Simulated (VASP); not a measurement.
All values below come from HSE06 screened hybrid, VASP's PBE PAW potentials (set 64) (plane waves; VASP).

Input for VASP

**INCAR**
```
# general
SYSTEM    =  B31N31
PREC      =  Normal
ENCUT     =  400
LREAL     =  Auto
LASPH     =  .TRUE.
ISYM      =  0
NELECT    =  250.0

# electronic loop
EDIFF     =  1E-5   # SCF stop (eV)
NELM      =  50
NELMIN    =  4
ALGO      =  Normal

# smearing
ISMEAR    =  0   # Gaussian
SIGMA     =  0.05

# functional
GGA       =  PE   # PBE
LHFCALC   =  .TRUE.
AEXX      =  0.25
HFSCREEN  =  0.2
PRECFOCK  =  Fast

# spin
ISPIN     =  2   # spin-polarised
MAGMOM    =  62*0.0323
NUPDOWN   =  2

# ions
ISIF      =  0

# output
LWAVE     =  .FALSE.
LCHARG    =  .FALSE.
LORBIT    =  10
```

File POSCAR:
```
B31N31
7.2488850
  0.9999999760   0.0000000000   0.0000000000
  0.0000000000   0.9999999760   0.0000000000
  0.0000000000   0.0000000000   0.9999999760
B N
31 31
direct
  0.5005145622   0.0010510208   0.0005908376
  0.7496151365   0.2506633998   0.9991035925
  0.7503023098   0.9984358619   0.2494080840
  0.0006788753   0.0003668027   0.9989891761
  0.2529622092   0.2501594283   0.0030660807
  0.5006269463   0.4986475064   0.0019956769
  0.7498848927   0.7498813804   0.9993085663
  0.2499740902   0.0009077032   0.2505859945
  0.5214504304   0.2443075531   0.2695418132
  0.7570384816   0.5032643969   0.2424063240
  0.4981805504   0.9984731126   0.5014951800
  0.7303067640   0.2440466191   0.4784981417
  0.7490468981   0.0008841066   0.7497085179
  0.0018269012   0.4997813023   0.9978259527
  0.2508087210   0.7492998067   0.9996531982
  0.0005679226   0.2506509078   0.2500193041
  0.2553963075   0.5008941402   0.2545963427
  0.4982767033   0.7473962412   0.2537329668
  0.9991228746   0.0009913696   0.4991064176
  0.2526464767   0.2523824456   0.5021820839
  0.7459067010   0.7473778061   0.5012369843
  0.2493046210   0.9999219185   0.7503070647
  0.4974961734   0.2523475801   0.7470309297
  0.7449578242   0.5008671244   0.7442664350
  0.0003054523   0.7498357434   0.2497399389
  0.9975555231   0.4986035010   0.4989387325
  0.2518822976   0.7466461975   0.4981592784
  0.9965504101   0.2501274132   0.7466721936
  0.2530760402   0.4964774340   0.7465742480
  0.5014290244   0.7467558143   0.7477817605
  0.9999781493   0.7492616570   0.7488116362
  0.6278800270   0.1241753823   0.1257937378
  0.8767944779   0.3750492859   0.1228432646
  0.8739608381   0.1241156447   0.3718365271
  0.1253558333   0.1255358635   0.1251421539
  0.3820141389   0.3750482917   0.1320590866
  0.6256901563   0.6250237770   0.1259249660
  0.8760658520   0.8744506319   0.1235796253
  0.3746140672   0.1238502886   0.3777275288
  0.8735902956   0.6249281342   0.3738936714
  0.6219658682   0.1237609708   0.6250882905
  0.8674743118   0.3749811377   0.6175675681
  0.8744757506   0.1255227534   0.8743257250
  0.1245414702   0.6250922335   0.1234373313
  0.3750575498   0.8769295883   0.1235980940
  0.1249674138   0.3750112120   0.3751532160
  0.3652572868   0.6361638825   0.3658975434
  0.6244208467   0.8744316357   0.3752323035
  0.1219207958   0.1236962616   0.6252176587
  0.3650183052   0.3642337313   0.6346965111
  0.6336307324   0.6361169847   0.6343775446
  0.8760105707   0.8768330198   0.6245845623
  0.3744980238   0.1237033013   0.8777010433
  0.6244571014   0.3749963024   0.8747003581
  0.8761278144   0.6250856941   0.8750535834
  0.1228747983   0.8761780590   0.3745272242
  0.1238835455   0.6236708805   0.6242568376
  0.3737373221   0.8738428737   0.6258800336
  0.1236932642   0.3746654737   0.8758932065
  0.3753473929   0.6237275372   0.8756954903
  0.6251228926   0.8761916320   0.8767412013
  0.1250119865   0.8745182402   0.8745926587
```

**KPOINTS**
```
Automatic mesh
0
Gamma
1 1 1
0 0 0
```

POTCAR, in this order: B N (PBE.64 set). Program: vasp_gam. Read from the step before: WAVECAR.

Output

**OUTCAR**
```
 ion  position               nearest neighbor table
   1  0.501  0.001  0.001-  53 1.56  45 1.56  61 1.56  32 1.57
   2  0.750  0.251  0.999-  54 1.56  43 1.57  32 1.57  33 1.57
   3  0.750  0.998  0.249-  34 1.56  32 1.56  38 1.57  48 1.57
   4  0.001  0.000  0.999-  62 1.57  38 1.57  35 1.57  43 1.57
   5  0.253  0.250  0.003-  53 1.56  35 1.57  59 1.59  36 1.60
   6  0.501  0.499  0.002-  36 1.56  54 1.57  37 1.57  60 1.58
   7  0.750  0.750  0.999-  61 1.56  38 1.57  55 1.57  37 1.57
   8  0.250  0.001  0.251-  35 1.57  39 1.57  56 1.57  45 1.57
   9  0.521  0.244  0.270-  32 1.56  39 1.58  36 1.71  12 2.14
  10  0.757  0.503  0.242-  33 1.54  37 1.55  40 1.55
  11  0.498  0.998  0.501-  41 1.56  39 1.56  58 1.56  48 1.58
  12  0.730  0.244  0.478-  34 1.56  41 1.58  42 1.70   9 2.14
  13  0.749  0.001  0.750-  41 1.57  43 1.57  61 1.57  52 1.57
  14  0.002  0.500  0.998-  59 1.54  44 1.56  55 1.56  33 1.57
  15  0.251  0.749  1.000-  60 1.57  44 1.57  45 1.57  62 1.57
  16  0.001  0.251  0.250-  46 1.56  35 1.57  34 1.57  33 1.57
  17  0.255  0.501  0.255-  47 1.50  36 1.57  46 1.58  44 1.62
  18  0.498  0.747  0.254-  47 1.50  48 1.57  37 1.58  45 1.60
  19  0.999  0.001  0.499-  49 1.56  52 1.56  56 1.56  34 1.57
  20  0.253  0.252  0.502-  50 1.50  39 1.57  46 1.58  49 1.60
  21  0.746  0.747  0.501-  51 1.50  48 1.57  40 1.58  52 1.60
  22  0.249  1.000  0.750-  62 1.57  58 1.57  49 1.57  53 1.58
  23  0.497  0.252  0.747-  50 1.50  41 1.57  54 1.58  53 1.60
  24  0.745  0.501  0.744-  51 1.50  42 1.57  54 1.58  55 1.62
...
```

File OSZICAR:
```
       N       E                     dE             d eps       ncg     rms          rms(c)
DAV:   1    -0.602548850646E+03   -0.60255E+03   -0.76123E+00   636   0.828E+00    0.353E+00
DAV:   2    -0.602713017882E+03   -0.16417E+00   -0.49751E-01   747   0.239E+00    0.196E+00
DAV:   3    -0.602695692219E+03    0.17326E-01   -0.27365E-01   744   0.154E+00    0.121E+00
DAV:   4    -0.602693307387E+03    0.23848E-02   -0.39479E-02   732   0.543E-01    0.806E-01
DAV:   5    -0.602688894552E+03    0.44128E-02   -0.57448E-03   741   0.210E-01    0.454E-01
DAV:   6    -0.602687813964E+03    0.10806E-02   -0.22397E-03   702   0.122E-01    0.227E-01
DAV:   7    -0.602687496896E+03    0.31707E-03   -0.30680E-04   708   0.562E-02    0.123E-01
DAV:   8    -0.602687389514E+03    0.10738E-03   -0.13952E-04   747   0.399E-02    0.687E-02
DAV:   9    -0.602687362799E+03    0.26715E-04   -0.62745E-05   732   0.252E-02    0.393E-02
DAV:  10    -0.602687355350E+03    0.74489E-05   -0.15436E-05   477   0.125E-02
   1 F= -.60268736E+03 E0= -.60268736E+03  d E =-.633964E-12  mag=     2.0000
```

### OUTCAR
```
------------------------ aborting loop because EDIFF is reached ----------------------------------------
  volume of cell :      380.90
      direct lattice vectors                 reciprocal lattice vectors
     7.248884826  0.000000000  0.000000000     0.137952254  0.000000000  0.000000000
     0.000000000  7.248884826  0.000000000     0.000000000  0.137952254  0.000000000
     0.000000000  0.000000000  7.248884826     0.000000000  0.000000000  0.137952254
  FREE ENERGIE OF THE ION-ELECTRON SYSTEM (eV)
  ---------------------------------------------------
  free  energy   TOTEN  =      -602.6873553501 eV

  energy  without entropy=     -602.6873553501  energy(sigma->0) =     -602.68735535

  exchange ACFDT corr.  =         0.00000000  see jH, gK, PRB 81, 115126

 total charge

# of ion       s       p       d       tot
------------------------------------------
    1        0.684   1.370   0.000   2.054
    2        0.678   1.350   0.000   2.028
    3        0.682   1.362   0.000   2.045
    4        0.677   1.348   0.000   2.025
    5        0.671   1.321   0.000   1.992
    6        0.678   1.353   0.000   2.031
    7        0.680   1.352   0.000   2.031
    8        0.677   1.351   0.000   2.029
    9        0.642   1.172   0.000   1.815
   10        0.677   1.319   0.000   1.996
   11        0.682   1.363   0.000   2.045
   12        0.643   1.175   0.000   1.818
   13        0.678   1.352   0.000   2.029
   14        0.686   1.376   0.000   2.063
   15        0.678   1.352   0.000   2.030
   16        0.678   1.350   0.000   2.028
   17        0.681   1.357   0.000   2.039
   18        0.683   1.368   0.000   2.050
   19        0.684   1.370   0.000   2.054
   20        0.681   1.361   0.000   2.042
   21        0.683   1.368   0.000   2.051
   22        0.677   1.347   0.000   2.024
   23        0.681   1.362   0.000   2.043
   24        0.682   1.358   0.000   2.039
   25        0.680   1.351   0.000   2.031
   26        0.678   1.353   0.000   2.031
   27        0.683   1.367   0.000   2.050
   28        0.671   1.321   0.000   1.992
   29        0.681   1.358   0.000   2.039
   30        0.683   1.368   0.000   2.051
   31        0.678   1.352   0.000   2.030
   32        1.233   2.723   0.000   3.955
   33        1.233   2.724   0.000   3.957
   34        1.233   2.723   0.000   3.956
   35        1.231   2.726   0.000   3.956
   36        1.229   2.662   0.000   3.891
   37        1.228   2.717   0.000   3.945
   38        1.232   2.726   0.000   3.958
   39        1.234   2.713   0.000   3.947
   40        1.228   2.716   0.000   3.945
   41        1.234   2.714   0.000   3.948
   42        1.229   2.662   0.000   3.891
   43        1.231   2.726   0.000   3.956
   44        1.232   2.705   0.000   3.937
   45        1.232   2.713   0.000   3.945
   46        1.228   2.721   0.000   3.949
   47        1.250   2.669   0.000   3.919
   48        1.229   2.724   0.000   3.952
   49        1.232   2.720   0.000   3.952
   50        1.230   2.749   0.000   3.979
   51        1.252   2.660   0.000   3.912
   52        1.232   2.712   0.000   3.944
   53        1.232   2.720   0.000   3.953
   54        1.228   2.721   0.000   3.949
   55        1.232   2.705   0.000   3.937
   56        1.235   2.712   0.000   3.947
   57        1.228   2.716   0.000   3.944
   58        1.230   2.722   0.000   3.952
   59        1.235   2.702   0.000   3.937
   60        1.228   2.716   0.000   3.944
   61        1.235   2.711   0.000   3.946
   62        1.231   2.725   0.000   3.956
--------------------------------------------------
tot         59.199 125.684   0.000 184.883

 magnetization (x)

# of ion       s       p       d       tot
------------------------------------------
    1       -0.000   0.007   0.000   0.007
    2        0.000   0.001   0.000   0.001
    3        0.000  -0.001   0.000  -0.001
    4       -0.000   0.002   0.000   0.002
    5       -0.000   0.001   0.000   0.001
    6        0.000   0.002   0.000   0.002
    7        0.001   0.002   0.000   0.003
    8        0.000   0.006   0.000   0.007
    9        0.008   0.038   0.000   0.046
   10        0.051   0.223   0.000   0.275
   11        0.000  -0.001   0.000  -0.000
   12        0.008   0.039   0.000   0.048
   13        0.000   0.006   0.000   0.006
   14        0.001   0.014   0.000   0.015
   15       -0.001  -0.001   0.000  -0.002
   16        0.000   0.001   0.000   0.001
   17       -0.003  -0.004   0.000  -0.007
   18       -0.002  -0.005   0.000  -0.007
   19       -0.000   0.007   0.000   0.007
   20       -0.000   0.003   0.000   0.003
   21       -0.002  -0.006   0.000  -0.008
   22       -0.000   0.001   0.000   0.001
   23       -0.000   0.003   0.000   0.002
...
```
(Selected blocks of OUTCAR.)

The cell is charged, with a uniform compensating background. The supercell is sampled at Γ alone, which is coarse: total energies, pressure and levels can be off, energies of defects by several tenths of an eV.

The cell is a supercell with a defect, built from BN (zinc blende): vac_B-vac_N (neighbouring sites), charge -2. The total moment is held at 2 μB (a triplet). The lowest empty spin-down level (8.24 eV) lies below the highest filled spin-up level (10.36 eV), so this is probably an excited spin state, not the ground state. The cell's shape comes from a PBE relaxation.
